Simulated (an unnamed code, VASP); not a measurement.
# Cross-check of Cu (Cu wire along [110], 4 atoms a period) between VASP and the unnamed code

Aim: how closely do two programs agree when they are given the same cell, functional and k mesh? Of the first pair: The structure shown is the start of the unnamed-code relaxation below; VASP solves that cell, so the two are compared at the walk's first step.

Method: plane waves, with VASP 6.6.1 beside it; PBE, in the unnamed code.

### 1. Starting point

The cell holds 4 atoms: 4 Cu. Its edges and angles: a = 8.615 Å, b = 10.650 Å, c = 2.567 Å, α = 90.0°, β = 90.0°, γ = 90.0°. Vacuum lies along a and b. The structure's axis is c.

### 2. The unnamed code: relaxation, PBE

The unnamed code runs on its default PAW (the set named soft_2) files.

The two programs are compared at the cell with which this relaxation starts, whose forces are those of its first step.

File input.yaml:

```yaml
crystal:
  lattice:
    - [8.615, 0.0, 0.0]
    - [0.0, 10.65, 0.0]
    - [0.0, 0.0, 2.5667976157]
  atoms:
    - { symbol: Cu, position: [0.394660476, 0.439755757, 0.0] }
    - { symbol: Cu, position: [0.605339524, 0.319248826, 0.5] }
    - { symbol: Cu, position: [0.605339524, 0.560262687, 0.5] }
    - { symbol: Cu, position: [0.394660476, 0.680769617, 0.0] }
kpoints:
  mp_grid: { grid: [1, 1, 32] }
scf:
  occupations: { method: fermi_dirac, width: 0.05 }
hamiltonian:
  xc: pbe
relax:
  cell: { fix: [a, b, alpha, beta, gamma] }
  max_steps: 60
```

The run is started by

```console
> dft run input.yaml --threads 4 --pin off --max-ram 16384MiB --backend cpu --events-out ev --progress --plain --runs-dir out
```

Numbers of over 12 decimals in the logs are rounded to 6 here.

The program printed:

```text
Engine: dft, aarch64-unknown-linux-gnu
Pseudopotentials: kind: paw
Pseudopotential: Cu, paw, valence charge 19, recommended cutoff 420 eV (normal), Cu.paw
Functional definition: PBE
  parameter kappa = 0.804
  parameter beta = 0.066725
  exchange = pbe_x(kappa = kappa, mu = beta*pi^2/3)
  correlation = pbe_c(beta = beta)
Crystal: 4 atoms, lattice volume = 235.503 Å³
Basis set: ecut = 420 eV, 4611 PW (Γ), exchange–correlation on 120×144×36 points (8 copies of the dense FFT grid, shifted against one another)
Bands: 46, of which v1, the nominal top of the filled ones, is band 38 counted from 1 (37 counted from 0)
Symmetry: 4 space group operations
Space group: P21/m (ITA 11), of the structure as read, at distance tolerance 6.2e-5 Å
k-points: 17 of 32
Non-local potential: Cu, projectors of the file, l = 0: 3, l = 1: 2, l = 2: 3, l = 3: 1
PAW form: soft (Blöchl's): semilocal exchange-correlation on the pseudo side does not see the compensation charge
PAW one-centre angular grid: Cu, 590 points (default); XC on 64 Gauss nodes
Initial density: superposition of atomic densities (neutral atoms: chi_scale 0, normalization atom), corrected by the library's trained network
Initial wavefunctions: pseudopotential atomic-orbital guess
Functional: x = pbe(κ = 0.804, μ = 0.219515), c = pbe(β = 0.066725)
SCF iter   1: F=—  HF=-26496.329766 eV  |F-HF|=—  |Δ(HF+E_count)|=         —  Δρ=3.25e-3  dr2=2.97e-2  ethr=1.77e-3  ⟨swp⟩=7.2  Hψ=3272  notcnv=0  defer=4
preconditioner: auto → LDOS  [metal: Δε(μ)=0.025 eV  Ē_g=5.909 eV  σ=0.050 eV  W_gap=0.13  n_scr=32 (ndim 8)  ℏωp=16.1 eV  f_vac=0.661  D(μ)=2.55/eV (n_scr^D=14)  β→1.0]
SCF iter   2: F=—  HF=-26496.333949 eV  |F-HF|=—  |Δ(HF+E_count)|=   4.18e-3  Δρ=4.69e-3  dr2=3.87e-2  ethr=3.91e-5  ⟨swp⟩=2.6  Hψ=1671  notcnv=0  defer=28
SCF iter   3: F=—  HF=-26496.329915 eV  |F-HF|=—  |Δ(HF+E_count)|=   4.03e-3  Δρ=3.38e-3  dr2=1.65e-2  ethr=3.91e-5  ⟨swp⟩=2.0  Hψ=1508  notcnv=0  defer=28
SCF iter   4: F=—  HF=-26496.326792 eV  |F-HF|=—  |Δ(HF+E_count)|=   3.12e-3  Δρ=5.23e-4  dr2=1.10e-3  ethr=2.17e-5  ⟨swp⟩=2.0  Hψ=1215  notcnv=0  defer=28
SCF iter   5: F=—  HF=-26496.326589 eV  |F-HF|=—  |Δ(HF+E_count)|=   2.03e-4  Δρ=2.16e-4  dr2=1.11e-4  ethr=1.44e-6  ⟨swp⟩=2.1  Hψ=1167  notcnv=0  defer=28
SCF iter   6: F=—  HF=-26496.326588 eV  |F-HF|=—  |Δ(HF+E_count)|=   5.79e-7  Δρ=1.98e-4  dr2=5.96e-5  ethr=1.46e-7  ⟨swp⟩=2.0  Hψ=1184  notcnv=0  defer=28
SCF iter   7: F=—  HF=-26496.326629 eV  |F-HF|=—  |Δ(HF+E_count)|=   4.01e-5  Δρ=5.40e-5  dr2=6.17e-6  ethr=7.84e-8  ⟨swp⟩=2.0  Hψ=1085  notcnv=0  defer=28
SCF iter   8: F=—  HF=-26496.326629 eV  |F-HF|=—  |Δ(HF+E_count)|=   1.27e-7  Δρ=1.68e-5  dr2=9.11e-7  ethr=8.12e-9  ⟨swp⟩=2.5  Hψ=1088  notcnv=0  defer=28
SCF iter   9: F=-26496.326629 eV  HF=-26496.326629 eV  |F-HF|=8.22e-9  |Δ(HF+E_count)|=   2.56e-8  Δρ=3.02e-6  dr2=3.93e-8  ethr=1.32e-10  ⟨swp⟩=3.1  Hψ=2811  notcnv=0
SCF 1 converged in 9 iterations: F = -26496.326629 eV  dr2 = 3.93e-8
  greatest PAW one-centre occupation: 1.000 electrons in one spin orbital (limit 2), on the Cu atom at site 3 (counted from 0), in its partial waves of l = 0
relax step   1: F+E_penalty+E_count = -26496.32662863 eV  Δ(F+E_penalty+E_count) = +0.000e0 eV  max|allowed force component| = 6.879e-1 eV/Å  Δτ_max = 0.0000 Å  P = -2.109 GPa  Ω = 235.503 Å³  fix = [a, b, alpha, beta, gamma]  reactions: a -1.158, b -1.948 GPa; gamma -0.594 GPa/rad  (9 SCF iters, dr2 threshold 1.00e-7 eV, accepted)
[...]
relax step   3: F+E_penalty+E_count = -26496.58032674 eV  Δ(F+E_penalty+E_count) = -5.460e-2 eV  max|allowed force component| = 1.917e-1 eV/Å  Δτ_max = 0.0928 Å  P = +0.607 GPa  Ω = 221.633 Å³  energy of the carried Pulay correction = +2.131e-3 eV  fix = [a, b, alpha, beta, gamma]  reactions: a +0.525, b +0.587 GPa; gamma +0.128 GPa/rad  (8 SCF iters, dr2 threshold 4.00e-7 eV, accepted)
[...]
relax step   4: F+E_penalty+E_count = -26496.59014666 eV  Δ(F+E_penalty+E_count) = -9.820e-3 eV  max|allowed force component| = 1.665e-2 eV/Å  Δτ_max = 0.0282 Å  P = +0.007 GPa  Ω = 223.593 Å³  energy of the carried Pulay correction = +1.822e-3 eV  fix = [a, b, alpha, beta, gamma]  reactions: a +0.111, b +0.003 GPa; gamma -0.035 GPa/rad  (7 SCF iters, dr2 threshold 4.00e-7 eV, accepted)
[...]
relax step   5: F+E_penalty+E_count = -26496.59035063 eV  Δ(F+E_penalty+E_count) = -2.040e-4 eV  max|allowed force component| = 4.205e-3 eV/Å  Δτ_max = 0.0035 Å  P = +0.058 GPa  Ω = 223.337 Å³  energy of the carried Pulay correction = +1.863e-3 eV  fix = [a, b, alpha, beta, gamma]  reactions: a +0.145, b +0.035 GPa; gamma -0.007 GPa/rad  (6 SCF iters, dr2 threshold 2.20e-8 eV, accepted)
[...]
relax step   6: F+E_penalty+E_count = -26496.58766171 eV  Δ(F+E_penalty+E_count) = +2.689e-3 eV  max|allowed force component| = 4.178e-3 eV/Å  Δτ_max = 0.0000 Å  P = +0.067 GPa  Ω = 223.337 Å³  fix = [a, b, alpha, beta, gamma]  reactions: a +0.150, b +0.040 GPa; gamma -0.005 GPa/rad  stress off target by 9.73e-3 GPa on what of the cell is left free  SCF on the basis re-selected at this cell (its energy is not comparable with the rows above)  (9 SCF iters)
basis re-selected at this cell: Δ(F+E_penalty+E_count) = +2.689e-3 eV, ΔP = +0.009 GPa vs the last step (what re-selecting the basis moved, of the pressure what is left beyond the Pulay correction that the steps carried, after the strain that the cell walked since its last selection, with what the two solves' SCF thresholds leave and, on support functions, any second-order correction that the steps lacked; it is no m [...]
SCF converged after 9 iterations
Free energy (F): -26496.587662 eV
Harris-Foulkes:  -26496.587662 eV  (|F-HF|=6.18e-11)
Internal energy: -26496.570397 eV  (E = F + TS)
E sigma→0 (E₀):  -26496.579029 eV
Entropy (-TS):   -0.017265 eV (-4.316 meV/atom)
Fermi energy:    0.172366 eV
--- Per-component energies (eV) ---
  E_band       = -2653.504359
  E_kinetic    = 1199.505520
  E_local      = -48865.344766  (includes V_loc(G=0)·N_el)
  E_nonlocal   = 1580.049166
  E_hartree    = 22863.577007
  E_xc         = -350.815287
  E_vxc        = -451.932122  (∫ρ·V_xc dr)
  E_paw        = -6670.686083  (= ΣΔE_a)
  E_vpaw       = -1842.937505  (= ΣTr[D̂ρ^β])
  E_aug_tail   = 0.001196  (compensation charges beyond the density's cutoff)
  E_ewald      = 3747.142850
  E_smearing   = -0.017265  (= −TS)
  E_closure    = -0.000000  (closes the sum)
  Σ components = -26496.587662   (vs F -26496.587662, Δ=0.00e0)
--- Forces (eV/Å), atoms counted from 1 ---
  atom   1  Cu    -0.00072312    -0.00417808     0.00000000
  atom   2  Cu    -0.00182175    -0.00094275     0.00000000
  atom   3  Cu     0.00072312     0.00417808     0.00000000
  atom   4  Cu     0.00182175     0.00094275     0.00000000
  max |Σ_I F_I| component: 4.34e-19 eV/Å
--- Stress (GPa, compression-positive) ---
        0.150378       0.005195       0.000000
        0.005195       0.039981       0.000000
        0.000000       0.000000       0.009727
  P = ⅓ Tr σ = 0.0667 GPa (0.667 kbar)
--- Relaxed structure (5 steps of the walk, 5 accepted, 1 SCFs on fresh bases) ---
  F+E_penalty+E_count = -26496.58766171 eV   max|allowed force component| = 4.178e-3 eV/Å   (the final SCF, on the basis selected at the relaxed cell)
  cell:  # Å, volume = 223.3367 Å³
    - [8.615, 0, 0.0]
    - [0, 10.65, 0.0]
    - [0.0, 0.0, 2.434195]
  atoms:
    - { symbol: Cu, position: [0.393194, 0.442037, 0.0] }
    - { symbol: Cu, position: [0.598664, 0.331706, 0.5] }
    - { symbol: Cu, position: [0.606806, 0.557963, 0.5] }
    - { symbol: Cu, position: [0.401336, 0.668294, 0.0] }
```

Wall time 20 s (4 threads of Arm Neoverse V1, shared host); peak memory 0.63 GiB.

The column dr2 measures how far the density is from self-consistency, as an energy; F and HF (Harris–Foulkes) agree once it is small.

### 3. VASP: single point, PBE, start cell, pair 1

The same cell, functional, mesh and smearing now go to VASP, with its own data sets.

Lines of VASP's logs that name or quote its potential files are left out.

File INCAR:

```
SYSTEM = Cu
PREC = Accurate
ENCUT = 520
EDIFF = 1E-06
NELM = 120
ISMEAR = -1
SIGMA = 0.05
LREAL = .FALSE.
ALGO = Normal
GGA = PE
NBANDS = 28
LASPH = .TRUE.
LORBIT = 11
LWAVE = .FALSE.
LCHARG = .FALSE.
ISIF = 2
GGA_COMPAT = .FALSE.
```

File POSCAR:

```
Cu
1.0
    8.6150000000      0.0000000000      0.0000000000
    0.0000000000     10.6500000000      0.0000000000
    0.0000000000      0.0000000000      2.5667980000
Cu
4
Direct
    0.3946604759      0.4397465728      0.0000000000
    0.6053395241      0.3192396244      0.5000000000
    0.6053395241      0.5602534272      0.5000000000
    0.3946604759      0.6807603756      0.0000000000
```

File KPOINTS:

```
Automatic mesh
0
Gamma
1 1 32
0 0 0
```

Potentials, in the order of the species: Cu (PBE family, release 64).

The run is started by

```console
> mpirun -np 1 vasp_std
```

The program printed:

```text
[banner, memory and clock lines left out]
running    1 mpi-ranks, on    1 nodes
 distrk:  each k-point on    1 cores,    1 groups
 distr:  one band on    1 cores,    1 groups

 POSCAR found type information on POSCAR Cu
 POSCAR found :  1 types and       4 ions
 LDA part: xc-table for (Slater+PW92), standard interpolation
 POSCAR, INCAR and KPOINTS ok, starting setup
 FFT: planning ... GRIDC
 FFT: planning ... GRID_SOFT
 FFT: planning ... GRID
 WAVECAR not read
 entering main loop
       N       E                     dE             d eps       ncg     rms          rms(c)
DAV:   1     0.324033826709E+03    0.32403E+03   -0.17304E+04   952   0.155E+03
DAV:   2     0.524972886474E+01   -0.31878E+03   -0.30498E+03   952   0.332E+02
DAV:   3    -0.117590834701E+02   -0.17009E+02   -0.16090E+02  1108   0.120E+02
DAV:   4    -0.125181548101E+02   -0.75907E+00   -0.75430E+00  1124   0.288E+01
DAV:   5    -0.125407845042E+02   -0.22630E-01   -0.22609E-01  1104   0.347E+00    0.106E+01
DAV:   6    -0.117085506019E+02    0.83223E+00   -0.24710E+01  1108   0.886E+01    0.651E+00
DAV:   7    -0.106609762167E+02    0.10476E+01   -0.52772E+00  1192   0.402E+01    0.840E-01
DAV:   8    -0.106564715305E+02    0.45047E-02   -0.43876E-01  1464   0.178E+01    0.126E+00
DAV:   9    -0.106404089628E+02    0.16063E-01   -0.66922E-02  1136   0.112E+01    0.753E-01
DAV:  10    -0.106450674295E+02   -0.46585E-02   -0.19968E-01  1228   0.857E+00    0.816E-01
DAV:  11    -0.106330990046E+02    0.11968E-01   -0.33128E-02  1264   0.469E+00    0.355E-01
DAV:  12    -0.106313912544E+02    0.17078E-02   -0.16462E-02  1292   0.206E+00    0.557E-02
DAV:  13    -0.106318563073E+02   -0.46505E-03   -0.16553E-03  1024   0.675E-01    0.722E-02
DAV:  14    -0.106321770526E+02   -0.32075E-03   -0.15912E-03  1244   0.763E-01    0.559E-02
DAV:  15    -0.106322600241E+02   -0.82972E-04   -0.26313E-04  1272   0.354E-01    0.114E-02
DAV:  16    -0.106322821479E+02   -0.22124E-04   -0.70874E-05  1276   0.125E-01    0.144E-02
DAV:  17    -0.106322844453E+02   -0.22973E-05   -0.11580E-05  1064   0.556E-02    0.483E-03
DAV:  18    -0.106322840360E+02    0.40924E-06   -0.17573E-06   756   0.300E-02
   1 F= -.10632284E+02 E0= -.10622347E+02  d E =-.198738E-01
```

[end of part 1 of 2]

[Lines on the potential files, build, host, timing and source positions are cut from VASP's logs without a mark.]

[Logs are printed without paths, hosts, clocks, repeated set-up lines and the standing remarks that a program may print on its own settings, such as how far it seeks lower states.]

[Hosts, paths, dates, database ids (printed as entryN), source tags and the programs' standing remarks are cut or masked in the printed files.]

[VASP runs that did not converge can be left out without a line of their own.]
